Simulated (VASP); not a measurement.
All values below come from vdW-DF-cx, VASP's PBE PAW potentials (set 64) (plane waves; VASP).

A VASP calculation is set up with these files.

**POSCAR**
```
Mg2Sn
4.779110
  0.0000000000   0.7071067526   0.7071067526
  0.7071067526   0.0000000000   0.7071067526
  0.7071067526   0.7071067526   0.0000000000
Mg Sn
2 1
Cartesian
  0.3535533763   0.3535533763   0.3535533763
  1.0606601289   1.0606601289   1.0606601289
  1.4142135052   0.7071067526   0.7071067526
```

### KPOINTS
```
Automatic
0
Gamma
 8 8 8
```

INCAR:
```
AGGAC  =  0.0
ALGO  =  Normal
EDIFF  =  1E-7
ENCUT  =  520
GGA  =  CX
ISIF  =  2
ISMEAR  =  1
LASPH  =  .TRUE.
LCHARG  =  .FALSE.
LMAXMIX  =  4
LREAL  =  .FALSE.
LUSE_VDW  =  .TRUE.
LWAVE  =  .FALSE.
NELM  =  100
PREC  =  Accurate
SIGMA  =  0.1
SYSTEM  =  Mg2Sn
```

POTCAR, in this order: Mg Sn_d (PBE.64 set). Program: vasp_std.

Output of the run:

File OSZICAR:
```
       N       E                     dE             d eps       ncg     rms          rms(c)
DAV:   1     0.972369115897E+02    0.97237E+02   -0.85066E+03   754   0.144E+03
DAV:   2     0.548587889783E+01   -0.91751E+02   -0.89876E+02   774   0.318E+02
DAV:   3    -0.187548515220E+01   -0.73614E+01   -0.72415E+01   955   0.863E+01
DAV:   4    -0.206398530418E+01   -0.18850E+00   -0.18845E+00   895   0.150E+01
DAV:   5    -0.207174488201E+01   -0.77596E-02   -0.77595E-02  1065   0.281E+00    0.330E+00
DAV:   6    -0.182749708932E+01    0.24425E+00   -0.29383E-01   914   0.238E+00    0.185E+00
DAV:   7    -0.177022790716E+01    0.57269E-01   -0.24245E-01   889   0.335E+00    0.468E-01
DAV:   8    -0.177292142378E+01   -0.26935E-02   -0.14580E-02   892   0.167E+00    0.174E-01
DAV:   9    -0.177316836536E+01   -0.24694E-03   -0.11030E-03   909   0.478E-01    0.282E-02
DAV:  10    -0.177317748133E+01   -0.91160E-05   -0.71368E-05   902   0.598E-02    0.110E-02
DAV:  11    -0.177318617174E+01   -0.86904E-05   -0.18640E-05   809   0.380E-02    0.534E-03
DAV:  12    -0.177318614866E+01    0.23078E-07   -0.35796E-07   954   0.779E-03
   1 F= -.17731861E+01 E0= -.17733176E+01  d E =0.394474E-03
```

**OUTCAR**
```
------------------------ aborting loop because EDIFF is reached ----------------------------------------
  FORCE on cell =-STRESS in cart. coord.  units (eV):
  Direction    XX          YY          ZZ          XY          YZ          ZX
  --------------------------------------------------------------------------------------
  Total       -0.0009202     -0.0009202     -0.0009202      0.0000000      0.0000000      0.0000000
  in kB       -0.0191008     -0.0191008     -0.0191008      0.0000000      0.0000000      0.0000000
  external PRESSURE =      -0.0191008 kB  Pullay stress =       0.0000000 kB
  volume of cell :       77.18
      direct lattice vectors                 reciprocal lattice vectors
     0.000000000  3.379340952  3.379340952    -0.147957844  0.147957844  0.147957844
     3.379340952  0.000000000  3.379340952     0.147957844 -0.147957844  0.147957844
     3.379340952  3.379340952  0.000000000     0.147957844  0.147957844 -0.147957844
  FREE ENERGIE OF THE ION-ELECTRON SYSTEM (eV)
  ---------------------------------------------------
  free  energy   TOTEN  =        -1.7731861487 eV

  energy  without entropy=       -1.7735806224  energy(sigma->0) =       -1.77331764
```
(Selected blocks of OUTCAR.)

The compound is Mg2Sn in the antifluorite structure. It was relaxed first.
